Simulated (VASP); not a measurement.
All values below come from PBE GGA, VASP's PBE PAW potentials (set 64) (plane waves; VASP).

Input for VASP

### INCAR
```
SYSTEM  =  C31OSi32
PREC  =  Normal; ENCUT  =  400; LREAL  =  Auto
LASPH  =  .TRUE.; ISYM  =  0; NELECT  =  260.0
EDIFF  =  1E-5; NELM  =  100; NELMIN  =  4
ALGO  =  Fast
ISMEAR  =  0; SIGMA  =  0.05
GGA  =  PE
IBRION  =  2; NSW  =  60; ISIF  =  2
EDIFFG  =  -0.03
LWAVE  =  .FALSE.; LCHARG  =  .FALSE.
```

**KPOINTS**
```
K-points
0
gamma
1 1 1
0 0 0
```

**POSCAR**
```
C31OSi32
1
    8.7583314355     0.0000000000     0.0000000000
    0.0000000000     8.7583314355    -0.0000000000
   -0.0000000000    -0.0000000000     8.7583314355
Si C O
32 31 1
Direct
  0.5000000000   0.0000000000   0.0000000000
  0.7500000000   0.2500000000   0.0000000000
  0.7500000000   0.0000000000   0.2500000000
  0.0000000000   0.0000000000   0.0000000000
  0.2500000000   0.2500000000   0.0000000000
  0.5000000000   0.5000000000   0.0000000000
  0.7500000000   0.7500000000   0.0000000000
  0.2500000000   0.0000000000   0.2500000000
  0.4943630000   0.2545240000   0.2483280000
  0.7493970000   0.5046840000   0.2516320000
  0.5000000000   0.0000000000   0.5000000000
  0.7503080000   0.2470750000   0.4945920000
  0.7500000000   0.0000000000   0.7500000000
  0.0000000000   0.5000000000   0.0000000000
  0.2500000000   0.7500000000   0.0000000000
  0.0000000000   0.2500000000   0.2500000000
  0.2500000000   0.5000000000   0.2500000000
  0.5000000000   0.7500000000   0.2500000000
  0.0000000000   0.0000000000   0.5000000000
  0.2500000000   0.2500000000   0.5000000000
  0.4952420000   0.5010040000   0.5026030000
  0.7500000000   0.7500000000   0.5000000000
  0.2500000000   0.0000000000   0.7500000000
  0.5000000000   0.2500000000   0.7500000000
  0.7500000000   0.5000000000   0.7500000000
  0.0000000000   0.7500000000   0.2500000000
  0.0000000000   0.5000000000   0.5000000000
  0.2500000000   0.7500000000   0.5000000000
  0.0000000000   0.2500000000   0.7500000000
  0.2500000000   0.5000000000   0.7500000000
  0.5000000000   0.7500000000   0.7500000000
  0.0000000000   0.7500000000   0.7500000000
  0.6230690000   0.1199540000   0.1236960000
  0.8698040000   0.3786850000   0.1260540000
  0.8732830000   0.1222160000   0.3693940000
  0.1250000000   0.1250000000   0.1250000000
  0.3773910000   0.3802000000   0.1261690000
  0.6226790000   0.6255120000   0.1303110000
  0.8750000000   0.8750000000   0.1250000000
  0.3727630000   0.1208580000   0.3804490000
  0.8720160000   0.6270220000   0.3741880000
  0.6286910000   0.1265820000   0.6307010000
  0.8771860000   0.3726650000   0.6280960000
  0.8750000000   0.1250000000   0.8750000000
  0.1250000000   0.6250000000   0.1250000000
  0.3750000000   0.8750000000   0.1250000000
  0.1250000000   0.3750000000   0.3750000000
  0.3793210000   0.6273110000   0.3712690000
  0.6250000000   0.8750000000   0.3750000000
  0.1250000000   0.1250000000   0.6250000000
  0.3713450000   0.3739710000   0.6267510000
  0.6198160000   0.6245160000   0.6205750000
  0.8750000000   0.8750000000   0.6250000000
  0.3750000000   0.1250000000   0.8750000000
  0.6250000000   0.3750000000   0.8750000000
  0.8750000000   0.6250000000   0.8750000000
  0.1250000000   0.8750000000   0.3750000000
  0.1250000000   0.6250000000   0.6250000000
  0.3750000000   0.8750000000   0.6250000000
  0.1250000000   0.3750000000   0.8750000000
  0.3750000000   0.6250000000   0.8750000000
  0.6250000000   0.8750000000   0.8750000000
  0.1250000000   0.8750000000   0.8750000000
  0.6298970000   0.3738590000   0.3746380000
```

POTCAR, in this order: Si C O (PBE.64 set). Program: vasp_gam.

What VASP printed:

**OUTCAR**
```
 ion  position               nearest neighbor table
   1  0.500  0.000  0.000-  33 1.85  46 1.90  54 1.90  62 1.90   8 3.10  13 3.10  15 3.10  18 3.10
                            23 3.10  24 3.10  31 3.10   2 3.10   3 3.10   5 3.10   7 3.10   9 3.11
   2  0.750  0.250  0.000-  34 1.89  44 1.90  55 1.90  33 1.93  13 3.10  14 3.10  16 3.10  24 3.10
                            25 3.10  29 3.10   1 3.10   3 3.10   4 3.10   6 3.10   9 3.12  10 3.14
   3  0.750  0.000  0.250-  35 1.85  33 1.89  39 1.90  49 1.90  12 3.04   1 3.10  16 3.10  18 3.10
                            19 3.10  22 3.10  26 3.10   2 3.10   4 3.10   7 3.10  11 3.10
   4  0.000  0.000  0.000-  36 1.90  39 1.90  44 1.90  63 1.90   8 3.10  13 3.10  15 3.10  16 3.10
                            23 3.10  26 3.10  29 3.10  32 3.10   2 3.10   3 3.10   5 3.10   7 3.10
   5  0.250  0.250  0.000-  36 1.90  54 1.90  60 1.90  37 1.94   9 3.05  14 3.10  16 3.10  17 3.10
                            23 3.10  24 3.10  29 3.10  30 3.10   4 3.10   6 3.10   8 3.10   1 3.10
   6  0.500  0.500  0.000-  37 1.86  55 1.90  61 1.90  38 1.91   9 3.06  17 3.10  18 3.10  24 3.10
                            25 3.10  30 3.10  31 3.10   5 3.10   7 3.10   2 3.10  15 3.10  10 3.10
   7  0.750  0.750  0.000-  39 1.90  56 1.90  62 1.90  38 1.93  10 3.08  13 3.10  14 3.10  18 3.10
                            25 3.10  26 3.10  31 3.10  32 3.10   3 3.10   4 3.10   6 3.10   1 3.10
   8  0.250  0.000  0.250-  40 1.89  36 1.90  46 1.90  57 1.90   9 3.09  15 3.10  16 3.10  18 3.10
                            19 3.10  20 3.10  26 3.10  28 3.10   4 3.10   5 3.10   1 3.10  11 3.10
   9  0.494  0.255  0.248-  37 1.85  64 1.93  40 1.96  33 1.96  17 3.03   5 3.05   6 3.06  20 3.07
                             8 3.09  21 3.10  12 3.11   1 3.11   2 3.12  10 3.13  11 3.14
  10  0.749  0.505  0.252-  41 1.86  38 1.87  34 1.88  64 1.89  22 3.06  18 3.06  26 3.07   7 3.08
                            27 3.09  12 3.10   6 3.10  14 3.11  21 3.13   9 3.13  16 3.13   2 3.14
  11  0.500  0.000  0.500-  40 1.86  49 1.90  59 1.90  42 1.95  12 3.08  20 3.10  22 3.10  23 3.10
                            24 3.10  28 3.10  31 3.10   8 3.10   3 3.10  13 3.10  18 3.10   9 3.14
  12  0.750  0.247  0.495-  64 1.86  35 1.89  42 1.92  43 1.95   3 3.04  16 3.06  19 3.08  11 3.08
                            10 3.10   9 3.11  13 3.11  27 3.11  29 3.13  24 3.13  25 3.15
...
```

### OSZICAR
```
...
RMM:  14    -0.456375325381E+03   -0.62400E-05   -0.42230E-04   330   0.442E-02    0.198E-02
RMM:  15    -0.456375343073E+03   -0.17692E-04   -0.17674E-04   309   0.209E-02    0.124E-02
RMM:  16    -0.456375348238E+03   -0.51647E-05   -0.42720E-05   240   0.120E-02
   1 F= -.45637535E+03 E0= -.45634852E+03  d E =-.456375E+03
       N       E                     dE             d eps       ncg     rms          rms(c)
DAV:   1    -0.457202023477E+03   -0.82668E+00   -0.16205E+02   348   0.329E+01    0.473E+00
RMM:   2    -0.457321025999E+03   -0.11900E+00   -0.55125E+00   326   0.548E+00    0.225E+00
RMM:   3    -0.457280307139E+03    0.40719E-01   -0.81304E-01   331   0.204E+00    0.130E+00
RMM:   4    -0.457269346967E+03    0.10960E-01   -0.19091E-01   333   0.945E-01    0.578E-01
RMM:   5    -0.457270739276E+03   -0.13923E-02   -0.37718E-02   349   0.415E-01    0.264E-01
RMM:   6    -0.457270814793E+03   -0.75516E-04   -0.62549E-03   334   0.193E-01    0.920E-02
RMM:   7    -0.457270941263E+03   -0.12647E-03   -0.12970E-03   356   0.823E-02    0.553E-02
RMM:   8    -0.457270953851E+03   -0.12589E-04   -0.35197E-04   330   0.410E-02    0.212E-02
RMM:   9    -0.457270950147E+03    0.37042E-05   -0.79424E-05   285   0.206E-02
   2 F= -.45727095E+03 E0= -.45724652E+03  d E =-.895602E+00
       N       E                     dE             d eps       ncg     rms          rms(c)
DAV:   1    -0.457482510633E+03   -0.21156E+00   -0.15132E+01   348   0.101E+01    0.123E+00
RMM:   2    -0.457486071714E+03   -0.35611E-02   -0.54927E-01   326   0.165E+00    0.693E-01
RMM:   3    -0.457482780026E+03    0.32917E-02   -0.82053E-02   332   0.612E-01    0.436E-01
RMM:   4    -0.457481231237E+03    0.15488E-02   -0.21263E-02   329   0.314E-01    0.157E-01
RMM:   5    -0.457481326781E+03   -0.95544E-04   -0.48213E-03   353   0.138E-01    0.694E-02
RMM:   6    -0.457481299370E+03    0.27411E-04   -0.59424E-04   329   0.565E-02    0.444E-02
RMM:   7    -0.457481292172E+03    0.71983E-05   -0.32151E-04   329   0.357E-02    0.173E-02
RMM:   8    -0.457481287575E+03    0.45966E-05   -0.47394E-05   247   0.150E-02
   3 F= -.45748129E+03 E0= -.45745573E+03  d E =-.110594E+01
       N       E                     dE             d eps       ncg     rms          rms(c)
DAV:   1    -0.457556732828E+03   -0.75441E-01   -0.85388E+00   348   0.780E+00    0.949E-01
RMM:   2    -0.457571889614E+03   -0.15157E-01   -0.38012E-01   326   0.142E+00    0.541E-01
RMM:   3    -0.457570297319E+03    0.15923E-02   -0.50202E-02   334   0.510E-01    0.341E-01
RMM:   4    -0.457569015347E+03    0.12820E-02   -0.14231E-02   329   0.258E-01    0.116E-01
RMM:   5    -0.457569123532E+03   -0.10818E-03   -0.26517E-03   347   0.112E-01    0.580E-02
RMM:   6    -0.457569130907E+03   -0.73751E-05   -0.48954E-04   337   0.481E-02    0.320E-02
RMM:   7    -0.457569134535E+03   -0.36282E-05   -0.13052E-04   323   0.259E-02    0.108E-02
RMM:   8    -0.457569134237E+03    0.29837E-06   -0.21156E-05   206   0.106E-02
   4 F= -.45756913E+03 E0= -.45754444E+03  d E =-.878467E-01
       N       E                     dE             d eps       ncg     rms          rms(c)
DAV:   1    -0.457572864797E+03   -0.37303E-02   -0.26217E-01   364   0.136E+00    0.166E-01
RMM:   2    -0.457573294894E+03   -0.43010E-03   -0.11448E-02   326   0.247E-01    0.938E-02
RMM:   3    -0.457573244489E+03    0.50404E-04   -0.15078E-03   333   0.884E-02    0.595E-02
RMM:   4    -0.457573203603E+03    0.40886E-04   -0.43682E-04   330   0.450E-02    0.200E-02
RMM:   5    -0.457573205606E+03   -0.20025E-05   -0.79491E-05   305   0.195E-02
   5 F= -.45757321E+03 E0= -.45754836E+03  d E =-.919180E-01
       N       E                     dE             d eps       ncg     rms          rms(c)
DAV:   1    -0.457592291679E+03   -0.19088E-01   -0.28192E+00   326   0.448E+00    0.489E-01
RMM:   2    -0.457594421589E+03   -0.21299E-02   -0.67726E-02   326   0.623E-01    0.217E-01
RMM:   3    -0.457594029751E+03    0.39184E-03   -0.10021E-02   329   0.231E-01    0.116E-01
RMM:   4    -0.457594000222E+03    0.29529E-04   -0.23655E-03   334   0.102E-01    0.473E-02
RMM:   5    -0.457594017702E+03   -0.17480E-04   -0.36241E-04   338   0.432E-02    0.214E-02
RMM:   6    -0.457594023358E+03   -0.56560E-05   -0.78312E-05   308   0.201E-02
   6 F= -.45759402E+03 E0= -.45757019E+03  d E =-.208178E-01
       N       E                     dE             d eps       ncg     rms          rms(c)
DAV:   1    -0.457594026072E+03   -0.83700E-05   -0.18260E-04   348   0.360E-02    0.595E-03
RMM:   2    -0.457594026696E+03   -0.62468E-06   -0.86750E-06   195   0.737E-03    0.292E-03
RMM:   3    -0.457594026848E+03   -0.15197E-06   -0.12892E-06   165   0.286E-03    0.175E-03
RMM:   4    -0.457594026894E+03   -0.46217E-07   -0.19569E-07    95   0.163E-03
   7 F= -.45759403E+03 E0= -.45757020E+03  d E =-.208213E-01
       N       E                     dE             d eps       ncg     rms          rms(c)
DAV:   1    -0.457598994917E+03   -0.49681E-02   -0.79095E-01   334   0.240E+00    0.245E-01
RMM:   2    -0.457599580869E+03   -0.58595E-03   -0.16669E-02   326   0.309E-01    0.102E-01
RMM:   3    -0.457599488891E+03    0.91978E-04   -0.23842E-03   332   0.114E-01    0.560E-02
RMM:   4    -0.457599468239E+03    0.20651E-04   -0.56904E-04   331   0.504E-02    0.198E-02
RMM:   5    -0.457599476630E+03   -0.83911E-05   -0.10536E-04   320   0.212E-02    0.120E-02
RMM:   6    -0.457599477771E+03   -0.11405E-05   -0.16238E-05   198   0.934E-03
   8 F= -.45759948E+03 E0= -.45757698E+03  d E =-.545088E-02
       N       E                     dE             d eps       ncg     rms          rms(c)
DAV:   1    -0.457599568607E+03   -0.91977E-04   -0.18740E-02   388   0.369E-01    0.375E-02
RMM:   2    -0.457599583081E+03   -0.14474E-04   -0.39406E-04   326   0.476E-02    0.157E-02
RMM:   3    -0.457599581295E+03    0.17858E-05   -0.57059E-05   285   0.176E-02    0.871E-03
RMM:   4    -0.457599580947E+03    0.34809E-06   -0.12357E-05   195   0.763E-03
   9 F= -.45759958E+03 E0= -.45757730E+03  d E =-.555405E-02
       N       E                     dE             d eps       ncg     rms          rms(c)
DAV:   1    -0.457601507199E+03   -0.19259E-02   -0.26921E-01   334   0.139E+00    0.158E-01
RMM:   2    -0.457601641343E+03   -0.13414E-03   -0.67550E-03   326   0.194E-01    0.603E-02
RMM:   3    -0.457601631371E+03    0.99721E-05   -0.88716E-04   332   0.717E-02    0.355E-02
RMM:   4    -0.457601626718E+03    0.46526E-05   -0.22367E-04   333   0.315E-02    0.119E-02
RMM:   5    -0.457601629518E+03   -0.28003E-05   -0.36482E-05   224   0.131E-02
  10 F= -.45760163E+03 E0= -.45758113E+03  d E =-.204857E-02
       N       E                     dE             d eps       ncg     rms          rms(c)
DAV:   1    -0.457601781138E+03   -0.15442E-03   -0.37345E-02   380   0.518E-01    0.584E-02
RMM:   2    -0.457601805438E+03   -0.24300E-04   -0.95822E-04   326   0.737E-02    0.225E-02
RMM:   3    -0.457601804342E+03    0.10956E-05   -0.12840E-04   331   0.274E-02    0.132E-02
RMM:   4    -0.457601804074E+03    0.26844E-06   -0.33030E-05   223   0.122E-02
  11 F= -.45760180E+03 E0= -.45758201E+03  d E =-.222313E-02
       N       E                     dE             d eps       ncg     rms          rms(c)
DAV:   1    -0.457602960254E+03   -0.11559E-02   -0.18472E-01   342   0.115E+00    0.151E-01
RMM:   2    -0.457603013709E+03   -0.53455E-04   -0.59746E-03   326   0.184E-01    0.577E-02
RMM:   3    -0.457603003469E+03    0.10241E-04   -0.70616E-04   331   0.657E-02    0.339E-02
RMM:   4    -0.457603000126E+03    0.33426E-05   -0.19231E-04   330   0.289E-02    0.109E-02
RMM:   5    -0.457603002029E+03   -0.19028E-05   -0.28416E-05   216   0.122E-02
  12 F= -.45760300E+03 E0= -.45758589E+03  d E =-.119795E-02
```

File OUTCAR:
```
------------------------ aborting loop because EDIFF is reached ----------------------------------------
  FORCE on cell =-STRESS in cart. coord.  units (eV):
  Direction    XX          YY          ZZ          XY          YZ          ZX
  --------------------------------------------------------------------------------------
  Total       10.6965126     13.7054228     16.9884360     -0.0382822      0.1076076      0.0199784
  in kB       25.5087197     32.6842777     40.5135082     -0.0912942      0.2566195      0.0476438
  external PRESSURE =      32.9021686 kB  Pullay stress =       0.0000000 kB
  volume of cell :      671.84
      direct lattice vectors                 reciprocal lattice vectors
     8.758331436  0.000000000  0.000000000     0.114176999  0.000000000  0.000000000
     0.000000000  8.758331436  0.000000000     0.000000000  0.114176999  0.000000000
     0.000000000  0.000000000  8.758331436     0.000000000  0.000000000  0.114176999
  FREE ENERGIE OF THE ION-ELECTRON SYSTEM (eV)
  ---------------------------------------------------
  free  energy   TOTEN  =      -457.6030020287 eV

  energy  without entropy=     -457.5687699939  energy(sigma->0) =     -457.58588601

 reached required accuracy - stopping structural energy minimisation
```
(Selected blocks of OUTCAR.)

File CONTCAR:
```
C31OSi32
   1.00000000000000
     8.7583314355000006    0.0000000000000000    0.0000000000000000
     0.0000000000000000    8.7583314355000006    0.0000000000000000
     0.0000000000000000    0.0000000000000000    8.7583314355000006
  Si              C               O
    32    31     1
Direct
     0.4981872388100012    0.9999682656106195    0.9990401292471626
     0.7507456032347989    0.2498082761239104    0.9984389386293625
     0.7509158338672475    0.9992595756692153    0.2505509157982419
     0.9991637171037939    0.0001367972281131    0.9992777684708097
     0.2502544831910847    0.2492859874435774    0.9991040378756793
     0.4987327997944536    0.5005118602254273    0.9985637887232063
     0.7512288714505029    0.7501766299492515    0.9991609347055705
     0.2502015102848196    0.0000286580921391    0.2501188584289891
     0.4898884924981652    0.2404741538328501    0.2411279288801345
     0.7593409827202947    0.5090902081402789    0.2417527475385368
     0.4987204690379279    0.9993945832315598    0.4995812099347919
     0.7596271684042273    0.2408440653711386    0.5085753046652077
     0.7512082077254605    0.0000514691842857    0.7509600204297834
     0.9990262156763373    0.5008782462033701    0.9991092623141490
     0.2502111095114045    0.7501259605933143    0.9993550984401088
     0.9999739445232158    0.2496064679190548    0.2504681237220049
     0.2494809208049363    0.5004994106425306    0.2504130273072021
     0.4986498441085726    0.7508542953065748    0.2505630547971007
     0.9991821330463422    0.9999598666536259    0.5000607514638201
     0.2494677975116364    0.2496251254296951    0.4996962797129812
     0.4894104825848469    0.5100389549000338    0.5092045078746797
     0.7507701740901503    0.7508781819065555    0.4995398476785307
     0.2503024147823431    0.0000679668952254    0.7507814064179628
     0.4986999268384114    0.2497472172980748    0.7516162424444930
     0.7507661974283317    0.5002851903208834    0.7516378633121240
     0.9991709581975668    0.7501208282598668    0.2500813557910458
     0.0000166844436653    0.5005871922521878    0.4996593990917531
     0.2501836441231357    0.7502358528837745    0.5000567787190916
     0.9991353439804227    0.2491437700746204    0.7509817558138037
     0.2502138967941445    0.5009178084787558    0.7511061545723824
     0.4981910527115743    0.7501768079879152    0.7511151722249476
     0.9991127051728566    0.7501236995321163    0.7508263159333062
     0.6258472959605625    0.1255065363138905    0.1255834460391241
     0.8741852506428260    0.3741036708092148    0.1257760852491827
     0.8743015251226917    0.1256114254297164    0.3740995683498925
     0.1246914999912247    0.1251411529363340    0.1249620383640554
     0.3752634548572233    0.3760312023682977    0.1256653934427006
     0.6238056341250943    0.6244484306580037    0.1258485347362409
     0.8747804534682133    0.8751723866102052    0.1250043832881495
     0.3752227734621321    0.1257162484606077    0.3760602374508622
     0.8742290378424699    0.6244593287450484    0.3760231861414198
     0.6238287955582404    0.1258611291592271    0.6243252632604140
     0.8743396230425728    0.3759842347327483    0.6244055291010705
     0.8746680497958947    0.1251207465394520    0.8752341077092423
     0.1246430291574047    0.6250220415879019    0.1250031589943996
     0.3746935205181484    0.8750200943582757    0.1250758450268732
     0.1247497139468135    0.3751171674043915    0.3750861030328687
     0.3750631493274470    0.6246181236689532    0.3740257590889763
     0.6246845805606870    0.8750905899096791    0.3750326597949458
     0.1247102212550813    0.1250514984393507    0.6251359064038817
     0.3751328596159413    0.3741162095422704    0.6244640500987781
     0.6257523214024394    0.6245634914939671    0.6245318594269068
     0.8746320548997862    0.8749870961240784    0.6251014436024412
     0.3746656596504060    0.1251085740193080    0.8748637924253558
     0.6246113560221006    0.3751241148765759    0.8751052254040573
     0.8746066680177010    0.6250657032230527    0.8748806144584007
     0.1246779075344036    0.8750483170761526    0.3750814003245509
     0.1247072556192668    0.6251605463412523    0.6251824971487018
     0.3747948846342651    0.8751705086839591    0.6250580780778536
     0.1245724352551856    0.3749986757276487    0.8750549799405960
     0.3746761119110310    0.6251134125132365    0.8753631880416761
     0.6247273497322320    0.8751046896493411    0.8750907951426400
     0.1246544062441920    0.8751678850625566    0.8750650488051891
     0.6254712963736511    0.3749293938947588    0.3747308406695838
```

At this cut-off the stress carries a Pulay error, which pulls relaxed volumes low. The cell is charged, with a uniform compensating background. The supercell is sampled at Γ alone, which is coarse: total energies, pressure and levels can be off, energies of defects by several tenths of an eV.

The cell is a supercell with a defect, built from SiC (zinc blende): O_C, charge -2. The run is not spin-polarised, so no state with unpaired spins was tried. The smearing spreads the last two electrons over two levels 0.07 eV apart (1.68 and 0.32 electrons). These levels probably belong to the host's conduction band, so the run doesn't show that the defect itself can bind a charge of -2.
